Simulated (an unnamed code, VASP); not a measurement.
**Sc2AlHCSNOF (H-AlN-F chair under Sc2COS MXene, AC): VASP beside the unnamed code**

Aim: how closely do two programs agree when they are given the same cell, functional and k mesh?

Method: plane waves, with VASP 6.6.1 beside it; single point at PBEsol with D3(BJ), in the unnamed code.

### Step 1. Set-up

The cell holds 9 atoms: 1 F, 1 N, 1 Al, 1 H, 1 S, 2 Sc, 1 C and 1 O. Cell: a = 3.221 Å, b = 3.221 Å, c = 29.573 Å, α = 90.0°, β = 90.0°, γ = 120.0°. Vacuum lies along c.

### Step 2. VASP: single point, PBEsol with D3(BJ)

With cell and atoms fixed, the geometry can't cause a difference; cores, projectors, grids and the points listed under the comparison can.

Lines of VASP's logs that name or quote its potential files are left out.

File INCAR:

```
SYSTEM = Sc2AlHCSNOF
PREC = Normal
ENCUT = 520
EDIFF = 1E-06
NELM = 120
ISMEAR = -1
SIGMA = 0.05
LREAL = .FALSE.
ALGO = Fast
GGA = PS
IVDW = 12
NBANDS = 49
LORBIT = 11
LWAVE = .FALSE.
LCHARG = .TRUE.
IDIPOL = 3
LDIPOL = .TRUE.
DIPOL = 0.5 0.5 0.499
LVHAR = .TRUE.
LVACPOTAV = .TRUE.
LELF = .TRUE.
NEDOS = 1500
```

File POSCAR:

```
Sc2AlHCSNOF
1.0
    3.2205964409      0.0000000000      0.0000000000
   -1.6102982204      2.7891183331      0.0000000000
    0.0000000000      0.0000000000     29.5730368445
F N Al H S Sc C O
1 1 1 1 1 2 1 1
Direct
    0.6666666667      0.3333333333      0.3094798791
    0.6666666667      0.3333333333      0.3596026607
    0.3333333333      0.6666666667      0.3790559563
    0.3333333333      0.6666666667      0.4329989414
    0.0000000000      0.0000000000      0.5037709377
    0.3333333333      0.6666666667      0.5601830068
    0.0000000000      0.0000000000      0.6582058705
    0.6666666667      0.3333333333      0.6022588999
    0.3333333333      0.6666666667      0.6832501430
```

File KPOINTS:

```
Automatic mesh
0
Gamma
12 12 1
0 0 0
```

Potentials, in the order of the species: F, N, Al, H, S, Sc_sv, C and O (PBE family, release 64).

Run with:

```
$ mpirun -np 4 vasp_std
```

Numbers of over 12 decimals in the logs are rounded to 6 here.

The log of the run:

```text
[banner, memory and clock lines left out]
running    4 mpi-ranks, on    1 nodes
 distrk:  each k-point on    4 cores,    1 groups
 distr:  one band on    1 cores,    4 groups

 POSCAR found type information on POSCAR F N AlH S ScC O
 POSCAR found :  8 types and       9 ions
|                                                                             |
|               ----> ADVICE to this user running VASP <----                  |
|                                                                             |
|     You enforced a specific xc type in the INCAR file but a different       |
|     [... a line on the potential file left out ...]
|     I HOPE YOU KNOW WHAT YOU ARE DOING!                                     |
|                                                                             |

 LDA part: xc-table for (Slater+PW92), standard interpolation
|                                                                             |
|           W    W    AA    RRRRR   N    N  II  N    N   GGGG   !!!           |
|           W    W   A  A   R    R  NN   N  II  NN   N  G    G  !!!           |
|           W    W  A    A  R    R  N N  N  II  N N  N  G       !!!           |
|           W WW W  AAAAAA  RRRRR   N  N N  II  N  N N  G  GGG   !            |
|           WW  WW  A    A  R   R   N   NN  II  N   NN  G    G                |
|           W    W  A    A  R    R  N    N  II  N    N   GGGG   !!!           |
|                                                                             |
|     The number of bands has been changed from the values supplied in        |
|     The orbitals not found in the WAVECAR file will be initialized with     |
|     random numbers, which is usually adequate. For correlated               |
|     calculations, however, you should redo the groundstate calculation.     |
|     I found NBANDS = 49. Now, NBANDS = 52.                                  |
|                                                                             |

 POSCAR, INCAR and KPOINTS ok, starting setup
 FFT: planning ... GRIDC
 FFT: planning ... GRID_SOFT
 FFT: planning ... GRID
 WAVECAR not read
 entering main loop
       N       E                     dE             d eps       ncg     rms          rms(c)
DAV:   1     0.667261057116E+03    0.66726E+03   -0.22538E+04  2088   0.894E+02
DAV:   2     0.227277627628E+02   -0.64453E+03   -0.61028E+03  2060   0.283E+02
DAV:   3    -0.627262104726E+02   -0.85454E+02   -0.81913E+02  3000   0.115E+02
DAV:   4    -0.682423782023E+02   -0.55162E+01   -0.54560E+01  3280   0.354E+01
DAV:   5    -0.683029502537E+02   -0.60572E-01   -0.60469E-01  2864   0.420E+00    0.246E+01
RMM:   6    -0.722101249687E+02   -0.39072E+01   -0.14002E+01  2917   0.142E+01    0.213E+01
RMM:   7    -0.126114078134E+03   -0.53904E+02   -0.12307E+01  3056   0.136E+01    0.590E+01
RMM:   8    -0.608027792461E+02    0.65311E+02   -0.38892E+00  2699   0.775E+00    0.115E+01
RMM:   9    -0.599691380250E+02    0.83364E+00   -0.20895E+00  2983   0.512E+00    0.836E+00
RMM:  10    -0.592629791813E+02    0.70616E+00   -0.91678E-01  2999   0.373E+00    0.414E+00
RMM:  11    -0.587217148233E+02    0.54126E+00   -0.20160E-01  2977   0.190E+00    0.207E+00
RMM:  12    -0.586694758204E+02    0.52239E-01   -0.10483E-01  3033   0.144E+00    0.181E+00
RMM:  13    -0.585941223124E+02    0.75354E-01   -0.31515E-02  3137   0.747E-01    0.944E-01
RMM:  14    -0.585521825133E+02    0.41940E-01   -0.90999E-03  2936   0.383E-01    0.561E-01
[...]
RMM:  24    -0.584728209731E+02   -0.69009E-04   -0.67241E-06  2499   0.134E-02    0.792E-03
RMM:  25    -0.584728270521E+02   -0.60790E-05   -0.70246E-06  2572   0.964E-03    0.409E-03
RMM:  26    -0.584728367707E+02   -0.97186E-05   -0.16741E-06  2279   0.848E-03    0.284E-03
RMM:  27    -0.584728418857E+02   -0.51150E-05   -0.10999E-06  2175   0.458E-03    0.157E-03
RMM:  28    -0.584728459463E+02   -0.40606E-05   -0.45645E-07  2078   0.480E-03    0.115E-03
RMM:  29    -0.584728478403E+02   -0.18940E-05   -0.21613E-07  1966   0.245E-03    0.117E-03
RMM:  30    -0.584728491873E+02   -0.13470E-05   -0.13453E-07  1909   0.218E-03    0.953E-04
RMM:  31    -0.584728496119E+02   -0.42461E-06   -0.56005E-08  1784   0.164E-03
|                                                                             |
|           W    W    AA    RRRRR   N    N  II  N    N   GGGG   !!!           |
|           W    W   A  A   R    R  NN   N  II  NN   N  G    G  !!!           |
|           W    W  A    A  R    R  N N  N  II  N N  N  G       !!!           |
|           W WW W  AAAAAA  RRRRR   N  N N  II  N  N N  G  GGG   !            |
|           WW  WW  A    A  R   R   N   NN  II  N   NN  G    G                |
|           W    W  A    A  R    R  N    N  II  N    N   GGGG   !!!           |
|                                                                             |
|     Did not find any points to average over, which means that no vacuum     |
|     field-free region was found. Please increase the size of  your cell     |
|     in the dimension of the dipole correction to obtain accurate            |
|     workfunction values.                                                    |
|                                                                             |

   1 F= -.59892206E+02 E0= -.59883877E+02  d E =-.166576E-01
```

OUTCAR, selected parts (step 2):

```text
ion  position               nearest neighbor table
   1  0.667  0.333  0.309-   2 1.48
   2  0.667  0.333  0.360-   1 1.48   3 1.95   3 1.95   3 1.95
   3  0.333  0.667  0.379-   4 1.60   2 1.95   2 1.95   2 1.95
   4  0.333  0.667  0.433-   3 1.60
   5  0.000  0.000  0.504-   6 2.50   6 2.50   6 2.50
   6  0.333  0.667  0.560-   8 2.24   8 2.24   8 2.24   5 2.50   5 2.50   5 2.50
   7  0.000  0.000  0.658-   9 2.00   9 2.00   9 2.00   8 2.49   8 2.49   8 2.49
   8  0.667  0.333  0.602-   6 2.24   6 2.24   6 2.24   7 2.49   7 2.49   7 2.49
   9  0.333  0.667  0.683-   7 2.00   7 2.00   7 2.00

  LATTYP: Found a hexagonal cell.
 ALAT       =     3.2205964409
 C/A-ratio  =     9.1824720629

 Subroutine GETGRP returns: Found  6 space group operations
 (whereof  6 operations were pure point group operations)

The static configuration has the point symmetry C_3v.

 Found     19 irreducible k-points:

   k-points           NKPTS =     19   k-points in BZ     NKDIM =     19   number of bands    NBANDS=     52

   dimension x,y,z NGX =    18 NGY =   18 NGZ =  168
   dimension x,y,z NGXF=    36 NGYF=   36 NGZF=  336

   ENCUT  =  520.0 eV  38.22 Ry    6.18 a.u.   5.99  5.99 54.99*2*pi/ulx,y,z

   NELECT =      54.0000    total number of electrons

 k-points in reciprocal lattice and weights: Automatic mesh
   0.00000000  0.00000000  0.00000000       0.007
   0.08333333  0.00000000  0.00000000       0.042
   0.16666667 -0.00000000  0.00000000       0.042
   0.25000000 -0.00000000  0.00000000       0.042
   0.33333333  0.00000000  0.00000000       0.042
   0.41666667 -0.00000000  0.00000000       0.042
   0.50000000 -0.00000000  0.00000000       0.021
   0.08333333  0.08333333  0.00000000       0.042
   0.16666667  0.08333333  0.00000000       0.083
[...]
0.33333333  0.25000000  0.00000000       0.083
   0.33333333  0.33333333  0.00000000       0.014

 dipolmoment           0.000000      0.000000     -0.000232 electrons x Angstroem

 average (electrostatic) potential at core
       1 -82.6156       2 -72.0153       3 -81.5018       4 -36.3349       5 -92.8350
       6 -50.7924       7 -51.1708       8 -55.8420       9 -76.2173

 E-fermi :  -2.2862

 k-point     1 :       0.0000    0.0000    0.0000
  band No.  band energies     occupation
    ...
     22      -3.9902      2.00000
     23      -3.9901      2.00000
     24      -2.5382      1.98715
     25      -2.5382      1.98715
     26      -2.3149      1.27916
     27      -0.6238      0.00000
     28      -0.6238      0.00000
     29      -0.3136      0.00000
     30       1.4463      0.00000
     31       1.5352      0.00000
    ...

 k-point     2 :       0.0833    0.0000    0.0000
  band No.  band energies     occupation
    ...
     21      -4.4123      2.00000
     22      -4.0935      2.00000
     23      -4.0274      2.00000
     24      -2.9760      2.00000
     25      -2.5320      1.98546
     26      -2.0417      0.01493
     27      -1.2007      0.00000
     28      -0.8499      0.00000
     29      -0.1430      0.00000
     30       1.3679      0.00000
    ...

 k-point     3 :       0.1667   -0.0000    0.0000
  band No.  band energies     occupation
    ...
     22      -4.1242      2.00000
     23      -4.0316      2.00000
     24      -3.4940      2.00000
     25      -2.5416      1.98799
     26      -2.4378      1.90805
     27      -1.8881      0.00070
     28      -1.2811      0.00000
     29       0.1493      0.00000
     30       1.0306      0.00000
     31       1.9239      0.00000
    ...

 Edisp (eV)   -1.41936

  Total      -0.02028    -0.02028    -0.38585    -0.00000     0.00000    -0.00000
  in kB      -0.12233    -0.12233    -2.32715    -0.00000     0.00000    -0.00000
  external pressure =       -0.86 kB  Pullay stress =        0.00 kB

  energy-cutoff  :      520.00
  volume of cell :      265.64
      direct lattice vectors                 reciprocal lattice vectors
     3.220596441  0.000000000  0.000000000     0.310501492  0.179268120  0.000000000
    -1.610298220  2.789118333  0.000000000     0.000000000  0.358536240  0.000000000
     0.000000000  0.000000000 29.573036844     0.000000000  0.000000000  0.033814586

 POSITION                                       TOTAL-FORCE (eV/Angst)
 -----------------------------------------------------------------------------------
      1.61030      0.92971      9.15226         0.000000     -0.000000      0.018668
      1.61030      0.92971     10.63454         0.000000     -0.000000      0.008267
     -0.00000      1.85941     11.20984        -0.000000      0.000000      0.006049
     -0.00000      1.85941     12.80509        -0.000000      0.000000      0.002128
      0.00000      0.00000     14.89804        -0.000000      0.000000     -0.006242
     -0.00000      1.85941     16.56631        -0.000000     -0.000000     -0.014344
      0.00000      0.00000     19.46515        -0.000000     -0.000000     -0.017359
      1.61030      0.92971     17.81062         0.000000     -0.000000     -0.006144
     -0.00000      1.85941     20.20578        -0.000000      0.000000      0.008976
 -----------------------------------------------------------------------------------
    total drift:                                0.000023      0.000031      0.002156

  FREE ENERGIE OF THE ION-ELECTRON SYSTEM (eV)
  ---------------------------------------------------
  free  energy   TOTEN  =       -59.8922061059 eV

  energy  without entropy=      -59.8755485404  energy(sigma->0) =      -59.88387732

 vacuum level on the upper side and lower side of the slab         4.264         4.267

 total charge
# of ion       s       p       d       tot
------------------------------------------
    1        1.753   4.237   0.000   5.990
    2        1.240   2.438   0.000   3.679
    3        0.386   0.423   0.000   0.809
    4        0.527   0.008   0.000   0.535
    5        1.368   2.288   0.000   3.656
    6        2.237   6.246   1.300   9.782
    7        2.223   6.260   1.189   9.671
    8        0.916   1.358   0.000   2.274
    9        1.569   3.465   0.000   5.034
--------------------------------------------------
tot         12.218  26.723   2.488  41.430

[... 3 further parts left out ...]
```

The PAW data sets were made with PBE, which is usual practice but a small mismatch for other functionals.

[end of part 1 of 2]

[Lines on the potential files, build, host, timing and source positions are cut from VASP's logs without a mark.]

[Logs are printed without paths, hosts, clocks, repeated set-up lines and the standing remarks that a program may print on its own settings, such as how far it seeks lower states.]

[Hosts, paths, dates, database ids (printed as entryN), source tags and the programs' standing remarks are cut or masked in the printed files.]
